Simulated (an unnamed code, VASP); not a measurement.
## Cross-check of SiC between VASP and the unnamed code

Aim: how closely do two programs agree when they are given the same cell, functional and k mesh? The cell comes out of the VASP series on this material, whose earlier steps may have relaxed, scaled or displaced it; both programs get it as it stands.

Main program and level: unnamed code; plane waves, with VASP 6.6.1 beside it; single point at PBE and band structure at PBE.

## 1. Set-up

Symmetry: F-43m, No. 216, cubic system. The conventional cell has a = 4.379 Å, b = 4.379 Å, c = 4.379 Å, α = 90.00°, β = 90.00°, γ = 90.00°. Si has 4 C at 1.90 Å nearest. Nearest to C lie 4 Si at 1.90 Å. Farther neighbours are not listed.

## 2. The unnamed code: single point, PBE

The unnamed code runs on its default PAW (the set named soft_2) files.

With cell and atoms fixed, the geometry can't cause a difference; cores, projectors, grids and the points listed under the comparison can.

The input, input.yaml:

```yaml
crystal:
  lattice:
    - [0.0, 2.1897243251, 2.1897243251]
    - [2.1897243251, 0.0, 2.1897243251]
    - [2.1897243251, 2.1897243251, 0.0]
  atoms:
    - { symbol: Si, position: [0.0, 0.0, 0.0] }
    - { symbol: C, position: [0.25, 0.25, 0.25] }
hamiltonian:
  xc: pbe
  pseudopotentials: { kind: paw }
kpoints:
  mp_grid: { grid: [17, 17, 17] }
scf:
  occupations: { method: gaussian, width: 0.03 }
  n_extra_bands: 4
output:
  forces: true
  stress: true
  eigenvalues: true
```

Run with:

```bash
> dft run input.yaml --threads 8 --pin off --max-ram 18432MiB --backend cpu --events-out ev --progress --plain --runs-dir out
```

Numbers of over 12 decimals in the logs are rounded to 6 here.

The log of the run:

```text
scf.n_extra_bands = 4 over 4 filled bands (N_el = 8.0): the run solves 8 bands
Engine: dft, aarch64-unknown-linux-gnu
Pseudopotentials: kind: paw
Pseudopotential: Si, paw, valence charge 4, recommended cutoff 420 eV (normal), Si.paw
Pseudopotential: C, paw, valence charge 4, recommended cutoff 420 eV (normal), C.paw
Functional definition: PBE
  parameter kappa = 0.804
  parameter beta = 0.066725
  exchange = pbe_x(kappa = kappa, mu = beta*pi^2/3)
  correlation = pbe_c(beta = beta)
Crystal: 2 atoms, lattice volume = 20.999 Å³
Basis set: ecut = 420 eV, 411 PW (Γ), exchange–correlation on 48×48×48 points (8 copies of the dense FFT grid, shifted against one another)
Bands: 8, of which v1, the nominal top of the filled ones, is band 4 counted from 1 (3 counted from 0)
Symmetry: 24 space group operations
Space group: F-43m (ITA 216), of the structure as read, at distance tolerance 2.8e-5 Å
k-points: 165 of 4913 (time reversal used)
Non-local potential: Si, projectors of the file, l = 0: 2, l = 1: 2, l = 2: 2
Non-local potential: C, projectors of the file, l = 0: 2, l = 1: 2, l = 2: 1
PAW form: soft (Blöchl's): semilocal exchange-correlation on the pseudo side does not see the compensation charge
PAW one-centre angular grid: Si, 110 points (default); XC on 64 Gauss nodes
PAW one-centre angular grid: C, 110 points (default); XC on 64 Gauss nodes
Initial density: superposition of atomic densities (neutral atoms: chi_scale 0, normalization atom), corrected by the library's trained network
Initial wavefunctions: pseudopotential atomic-orbital guess
Functional: x = pbe(κ = 0.804, μ = 0.219515), c = pbe(β = 0.066725)
SCF iter   1: F=—  HF=-887.160344 eV  |F-HF|=—  |Δ(HF+E_count)|=         —  Δρ=2.39e-3  dr2=1.28e-3  ethr=1.77e-3  ⟨swp⟩=5.7  Hψ=10927  notcnv=0
preconditioner: auto → none  [insulator: Δε(μ)=1.387 eV  Ē_g=13.905 eV  σ=0.030 eV  W_gap=1.00  n_scr=0 (ndim 8)  ℏωp=22.9 eV  f_vac=0.000  D(μ)=0.00/eV (n_scr^D=0)  ε∞_Penn≈3.7]
SCF iter   2: F=—  HF=-887.160244 eV  |F-HF|=—  |Δ(HF+E_count)|=   9.98e-5  Δρ=8.92e-4  dr2=1.11e-4  ethr=1.60e-5  ⟨swp⟩=2.5  Hψ=3305  notcnv=0
SCF iter   3: F=—  HF=-887.160247 eV  |F-HF|=—  |Δ(HF+E_count)|=   2.48e-6  Δρ=3.66e-4  dr2=7.42e-6  ethr=1.38e-6  ⟨swp⟩=2.6  Hψ=1951  notcnv=0
SCF iter   4: F=—  HF=-887.160276 eV  |F-HF|=—  |Δ(HF+E_count)|=   2.91e-5  Δρ=4.04e-5  dr2=3.03e-7  ethr=9.28e-8  ⟨swp⟩=2.1  Hψ=1922  notcnv=0
iter 5 did not close the SCF: its close was put off for the readings that it lacked (scf_convergence_deferred on its scf_iter line)
SCF iter   5: F=-887.160276 eV  HF=-887.160276 eV  |F-HF|=1.28e-9  |Δ(HF+E_count)|=   1.54e-7  Δρ=3.11e-6  dr2=1.27e-9  ethr=3.78e-9  ⟨swp⟩=2.1  Hψ=1947  notcnv=0
SCF iter   6: F=-887.160276 eV  HF=-887.160276 eV  |F-HF|=3.25e-11  |Δ(HF+E_count)|=   1.63e-9  Δρ=4.70e-7  dr2=3.45e-11  ethr=1.58e-11  ⟨swp⟩=1.5  Hψ=3986  notcnv=0
SCF 1 converged in 6 iterations: F = -887.160276 eV  dr2 = 3.45e-11
  greatest PAW one-centre occupation: 0.643 electrons in one spin orbital (limit 2), on the C atom at site 1 (counted from 0), in its partial waves of l = 0
SCF converged after 6 iterations
Free energy (F): -887.160276 eV
Harris-Foulkes:  -887.160276 eV  (|F-HF|=3.25e-11)
Internal energy: -887.160276 eV  (E = F + TS)
E sigma→0 (E₀):  -887.160276 eV
Fermi energy:    10.001299 eV
--- Per-component energies (eV) ---
  E_band       = 27.522780
  E_kinetic    = 134.927296
  E_local      = -105.304065  (includes V_loc(G=0)·N_el)
  E_nonlocal   = 51.666720
  E_hartree    = 32.201260
  E_xc         = -105.240430
  E_vxc        = -109.027668  (∫ρ·V_xc dr)
  E_paw        = -612.022037  (= ΣΔE_a)
  E_vpaw       = -9.141995  (= ΣTr[D̂ρ^β])
  E_aug_tail   = 0.000011  (compensation charges beyond the density's cutoff)
  E_ewald      = -283.389032
  E_smearing   = -0.000000  (= −TS)
  E_closure    = 0.000000  (closes the sum)
  Σ components = -887.160276   (vs F -887.160276, Δ=0.00e0)
--- Forces (eV/Å), atoms counted from 1 ---
  atom   1  Si     0.00000000    -0.00000000     0.00000000
  atom   2  C     -0.00000000     0.00000000     0.00000000
  max |Σ_I F_I| component: 1.11e-16 eV/Å
--- Stress (GPa, compression-positive) ---
        0.041710       0.000000      -0.000000
        0.000000       0.041710       0.000000
       -0.000000       0.000000       0.041710
  P = ⅓ Tr σ = 0.0417 GPa (0.417 kbar)
--- Band table (eV; the first three rows and the last of 165) ---
  k-point 0: bands = ["-5.9935", "9.2951", "9.2951", "9.2951", "15.3371", "16.5034", "16.5034", "16.5034"]
  k-point 1: bands = ["-5.9266", "8.9155", "9.2467", "9.2467", "15.5048", "16.5468", "16.5938", "16.5938"]
  k-point 2: bands = ["-5.7266", "7.9596", "9.1155", "9.1155", "15.6241", "16.8195", "16.8195", "16.9155"]
  k-point 164: bands = ["-0.8807", "2.2962", "4.2731", "4.8992", "14.4315", "18.2992", "18.4167", "19.6107"]
```

It took 0.99 s on 8 threads of Arm Neoverse N1, shared host; peak memory 0.33 GiB.

The run ends at a pressure of 0.04 GPa.

## 3. VASP: single point, PBE

The same cell, functional, mesh and smearing now go to VASP, with its own data sets and cutoff.

Lines of VASP's logs that name or quote its potential files are left out.

The input, INCAR:

```
SYSTEM = SiC
PREC = Normal
ENCUT = 440
EDIFF = 1E-06
NELM = 120
ISMEAR = 0
SIGMA = 0.03
LREAL = .FALSE.
ALGO = Normal
GGA = PE
NBANDS = 10
LORBIT = 11
LWAVE = .FALSE.
LCHARG = .FALSE.
KPAR = 4
```

The input, POSCAR:

```
SiC
1.0
    0.0000000000      2.1897243251      2.1897243251
    2.1897243251      0.0000000000      2.1897243251
    2.1897243251      2.1897243251      0.0000000000
Si C
1 1
Direct
    0.0000000000      0.0000000000      0.0000000000
    0.2500000000      0.2500000000      0.2500000000
```

The input, KPOINTS:

```
Automatic mesh
0
Gamma
17 17 17
0 0 0
```

Potentials, in the order of the species: Si and C (PBE family, release 64).

Run with:

```bash
> mpirun -np 4 vasp_std
```

The log of the run:

```text
[banner, memory and clock lines left out]
running    4 mpi-ranks, on    1 nodes
 distrk:  each k-point on    1 cores,    4 groups
 distr:  one band on    1 cores,    1 groups

 POSCAR found type information on POSCAR SiC
 POSCAR found :  2 types and       2 ions
 LDA part: xc-table for (Slater+PW92), standard interpolation
 POSCAR, INCAR and KPOINTS ok, starting setup
 FFT: planning ... GRIDC
 FFT: planning ... GRID_SOFT
 FFT: planning ... GRID
 WAVECAR not read
 entering main loop
       N       E                     dE             d eps       ncg     rms          rms(c)
DAV:   1     0.143742905944E+01    0.14374E+01   -0.36756E+03  3476   0.587E+02
DAV:   2    -0.163410139797E+02   -0.17778E+02   -0.17009E+02  4348   0.102E+02
DAV:   3    -0.168719154607E+02   -0.53090E+00   -0.52994E+00  3926   0.156E+01
DAV:   4    -0.168739564522E+02   -0.20410E-02   -0.20409E-02  3756   0.121E+00
DAV:   5    -0.168739659095E+02   -0.94573E-05   -0.94573E-05  3910   0.756E-02    0.865E+00
DAV:   6    -0.151177690695E+02    0.17562E+01   -0.66851E+00  3430   0.124E+01    0.383E+00
DAV:   7    -0.150712026234E+02    0.46566E-01   -0.35734E-01  3934   0.370E+00    0.177E+00
DAV:   8    -0.150637103739E+02    0.74922E-02   -0.20220E-02  3404   0.101E+00    0.162E-01
DAV:   9    -0.150638425539E+02   -0.13218E-03   -0.14866E-03  4392   0.232E-01    0.112E-01
DAV:  10    -0.150639519005E+02   -0.10935E-03   -0.21312E-04  3646   0.968E-02    0.240E-02
DAV:  11    -0.150639540959E+02   -0.21954E-05   -0.38476E-05  3804   0.342E-02    0.582E-03
DAV:  12    -0.150639544953E+02   -0.39936E-06   -0.14866E-06  2040   0.827E-03
   1 F= -.15063954E+02 E0= -.15063954E+02  d E =-.193830E-27
```

Hardware: 4 MPI ranks of AMD EPYC 7R43 (Zen 3), shared host.

From OUTCAR (step 3):

```text
ion  position               nearest neighbor table
   1  0.000  0.000  0.000-   2 1.90   2 1.90   2 1.90   2 1.90
   2  0.250  0.250  0.250-   1 1.90   1 1.90   1 1.90   1 1.90

  LATTYP: Found a face centered cubic cell.
 ALAT       =     4.3794486502

 Subroutine GETGRP returns: Found 24 space group operations
 (whereof 24 operations were pure point group operations)

The static configuration has the point symmetry T_d .

 Found    165 irreducible k-points:

   k-points           NKPTS =    165   k-points in BZ     NKDIM =    165   number of bands    NBANDS=     10

   dimension x,y,z NGX =    16 NGY =   16 NGZ =   16
   dimension x,y,z NGXF=    32 NGYF=   32 NGZF=   32

   ENCUT  =  440.0 eV  32.34 Ry    5.69 a.u.   5.30  5.30  5.30*2*pi/ulx,y,z

   NELECT =       8.0000    total number of electrons

 k-points in reciprocal lattice and weights: Automatic mesh
   0.00000000  0.00000000  0.00000000       0.000
   0.05882353  0.00000000  0.00000000       0.002
   0.11764706  0.00000000  0.00000000       0.002
   0.17647059  0.00000000  0.00000000       0.002
   0.23529412  0.00000000  0.00000000       0.002
   0.29411765  0.00000000  0.00000000       0.002
   0.35294118  0.00000000  0.00000000       0.002
   0.41176471  0.00000000  0.00000000       0.002
   0.47058824  0.00000000  0.00000000       0.002
[...]
-0.29411765  0.47058824  0.17647059       0.005
  -0.29411765  0.47058824  0.23529412       0.005

 average (electrostatic) potential at core
       1 -80.5752       2 -44.9981

 E-fermi :   8.1589

 k-point     1 :       0.0000    0.0000    0.0000
  band No.  band energies     occupation
      1      -7.3462      2.00000
      2       7.9417      2.00000
      3       7.9420      2.00000
      4       7.9420      2.00000
      5      14.0023      0.00000
      6      15.1484      0.00000
      7      15.1484      0.00000
      8      15.1484      0.00000
      9      22.3644      0.00000
    ...

 k-point     2 :       0.0588    0.0000    0.0000
  band No.  band energies     occupation
      1      -7.2792      2.00000
      2       7.5632      2.00000
      3       7.8940      2.00000
      4       7.8942      2.00000
      5      14.1690      0.00000
      6      15.1934      0.00000
      7      15.2392      0.00000
      8      15.2392      0.00000
      9      21.9301      0.00000
    ...

 k-point     3 :       0.1176    0.0000    0.0000
  band No.  band energies     occupation
      1      -7.0793      2.00000
      2       6.6070      2.00000
      3       7.7627      2.00000
      4       7.7629      2.00000
      5      14.2823      0.00000
      6      15.4655      0.00000
      7      15.4655      0.00000
      8      15.5688      0.00000
      9      21.2355      0.00000
    ...

  Total       -0.0370614     -0.0370614     -0.0370614      0.0000000      0.0000000      0.0000000
  in kB       -2.8277071     -2.8277071     -2.8277071      0.0000000      0.0000000      0.0000000
  external PRESSURE =      -2.8277071 kB  Pullay stress =       0.0000000 kB

  energy-cutoff  :      440.00
  volume of cell :       21.00
      direct lattice vectors                 reciprocal lattice vectors
     0.000000000  2.189724325  2.189724325    -0.228339245  0.228339245  0.228339245
     2.189724325  0.000000000  2.189724325     0.228339245 -0.228339245  0.228339245
     2.189724325  2.189724325  0.000000000     0.228339245  0.228339245 -0.228339245

 POSITION                                       TOTAL-FORCE (eV/Angst)
 -----------------------------------------------------------------------------------
      0.00000      0.00000      0.00000        -0.000000     -0.000000     -0.000000
      1.09486      1.09486      1.09486         0.000000      0.000000      0.000000
 -----------------------------------------------------------------------------------
    total drift:                                0.000001      0.000001      0.000001

  FREE ENERGIE OF THE ION-ELECTRON SYSTEM (eV)
  ---------------------------------------------------
  free  energy   TOTEN  =       -15.0639544953 eV

  energy  without entropy=      -15.0639544953  energy(sigma->0) =      -15.06395450

 total charge
# of ion       s       p       d       tot
------------------------------------------
    1        0.707   0.961   0.000   1.667
    2        0.838   1.696   0.000   2.534
--------------------------------------------------
tot          1.544   2.657   0.000   4.201

[... 3 further parts left out ...]
```

The run ends at a pressure of -0.28 GPa.

## 4. Differences

Known differences besides the PAW data sets themselves: the cutoff is 420 eV in the unnamed code and 440 eV in VASP (PREC = Normal); VASP leaves aspherical gradient terms in its spheres out (LASPH is not set), the unnamed code keeps them. Total energies have different zeros and are not compared.

Compared:

```csv
quantity,unnamed code,VASP,difference
pressure (GPa),0.04,-0.28,+0.32
gap on the k mesh (eV),1.413,1.411,+0.002
```

The unnamed code's pressure holds a Pulay correction of 0.28 GPa; VASP's holds none.

## 5. The unnamed code: band structure, PBE

The same path points are solved in both programs, so levels can be compared one by one.

The input, input.yaml:

```yaml
crystal:
  lattice:
    - [3.1896399736, 0.0, 0.0]
    - [0.0, 4.5108321097, 0.0]
    - [0.0, 0.0, 28.2972496648]
  atoms:
    - { symbol: Si, position: [0.0, 0.0463536251, 0.2921848034] }
    - { symbol: Si, position: [0.5, 0.4977743735, 0.33501993] }
    - { symbol: Si, position: [0.0, 0.0011819713, 0.3915898133] }
    - { symbol: Si, position: [0.5, 0.4974102241, 0.4455141221] }
    - { symbol: Si, position: [0.0, 0.9988347947, 0.5] }
    - { symbol: Si, position: [0.5, 0.4974102241, 0.5544858779] }
    - { symbol: Si, position: [0.0, 0.0011819713, 0.6084101867] }
    - { symbol: Si, position: [0.5, 0.4977743735, 0.66498007] }
    - { symbol: Si, position: [0.0, 0.0463536251, 0.7078151966] }
    - { symbol: C, position: [0.0, 0.7367874597, 0.335894755] }
    - { symbol: C, position: [0.5, 0.2292260281, 0.2850227678] }
    - { symbol: C, position: [0.0, 0.7450362389, 0.4455634523] }
    - { symbol: C, position: [0.5, 0.2487293055, 0.3912637146] }
    - { symbol: C, position: [0.0, 0.7450362389, 0.5544365477] }
    - { symbol: C, position: [0.5, 0.2461667529, 0.5] }
    - { symbol: C, position: [0.0, 0.7367874597, 0.664105245] }
    - { symbol: C, position: [0.5, 0.2487293055, 0.6087362854] }
    - { symbol: C, position: [0.5, 0.2292260281, 0.7149772322] }
hamiltonian:
  xc: pbe
  pseudopotentials: { kind: paw }
kpoints:
  mp_grid: { grid: [8, 5, 1] }
  band_path:
    path:
      - [0.0, 0.0, 0.0]
      - [0.07692, 0.0, 0.0]
      - [0.15385, 0.0, 0.0]
      - [0.26923, 0.0, 0.0]
      - [0.34615, 0.0, 0.0]
      - [0.42308, 0.0, 0.0]
      - [0.5, 0.0, 0.0]
      - [0.5, 0.07692, 0.0]
      - [0.5, 0.19231, 0.0]
      - [0.5, 0.26923, 0.0]
      - [0.5, 0.34615, 0.0]
      - [0.5, 0.46154, 0.0]
      - [0.5, 0.5, 0.0]
      - [0.42308, 0.5, 0.0]
      - [0.30769, 0.5, 0.0]
      - [0.23077, 0.5, 0.0]
      - [0.11538, 0.5, 0.0]
      - [0.03846, 0.5, 0.0]
      - [0.0, 0.5, 0.0]
      - [0.0, 0.38462, 0.0]
      - [0.0, 0.30769, 0.0]
      - [0.0, 0.23077, 0.0]
      - [0.0, 0.11538, 0.0]
      - [0.0, 0.03846, 0.0]
      - [0.03846, 0.03846, 0.0]
      - [0.11538, 0.11538, 0.0]
      - [0.19231, 0.19231, 0.0]
      - [0.30769, 0.30769, 0.0]
      - [0.38462, 0.38462, 0.0]
      - [0.5, 0.5, 0.0]
    npoints: 1
scf:
  occupations: { method: gaussian, width: 0.03 }
  n_extra_bands: 15
efield:
  axis: 3
  dipole_correction: true
  ramp_width: 0.04
output:
  forces: true
  eigenvalues: true
```

Run with:

```bash
> dft run input.yaml --threads 8 --pin off --max-ram 18432MiB --backend cpu --events-out ev --progress --plain --runs-dir out
```

The log of the run:

```text
[...]
Crystal: 18 atoms, lattice volume = 407.139 Å³
Basis set: ecut = 420 eV, 7959 PW (Γ), exchange–correlation on 48×64×384 points (8 copies of the dense FFT grid, shifted against one another)
Bands: 51, of which v1, the nominal top of the filled ones, is band 36 counted from 1 (35 counted from 0)
Symmetry: 2 space group operations
[...]
k-point 0: bands = [... 32 lower, 0.8577, 0.9700, 1.3655, 1.4083, 2.8642, 3.3314, 4.0851, 4.5942, ... 11 higher]
  k-point 1: bands = [... 32 lower, 0.5297, 0.5419, 1.2473, 1.4137, 3.2146, 3.6573, 4.3783, 4.5757, ... 11 higher]
  k-point 2: bands = [... 32 lower, 0.0013, 0.0118, 1.2008, 1.2702, 3.8168, 3.9996, 4.5695, 4.8396, ... 11 higher]
  k-point 14: bands = [... 32 lower, -0.2926, -0.1772, 1.7127, 1.8602, 3.1482, 3.2557, 5.3589, 5.4413, ... 11 higher]
[key lines of the parts left out:]
SCF converged after 8 iterations
Free energy (F): -7979.109273 eV
Fermi energy:    1.939221 eV
Dipole field:    D = -0.000048 V/Å  (p = -0.000107 e·Å, saw-weighted, corrected)
Work function:   Φ+ = 5.2057 eV   Φ− = 5.2044 eV
```

Elapsed: 21 s, on 8 threads; peak memory 1.4 GiB; 2.7 min of CPU time.

(Part 1 of 2 ends here.)

[Lines on the potential files, build, host, timing and source positions are cut from VASP's logs without a mark.]

[Logs are printed without paths, hosts, clocks, repeated set-up lines and the standing remarks that a program may print on its own settings, such as how far it seeks lower states.]

[Hosts, paths, dates, database ids (printed as entryN), source tags and the programs' standing remarks are cut or masked in the printed files.]
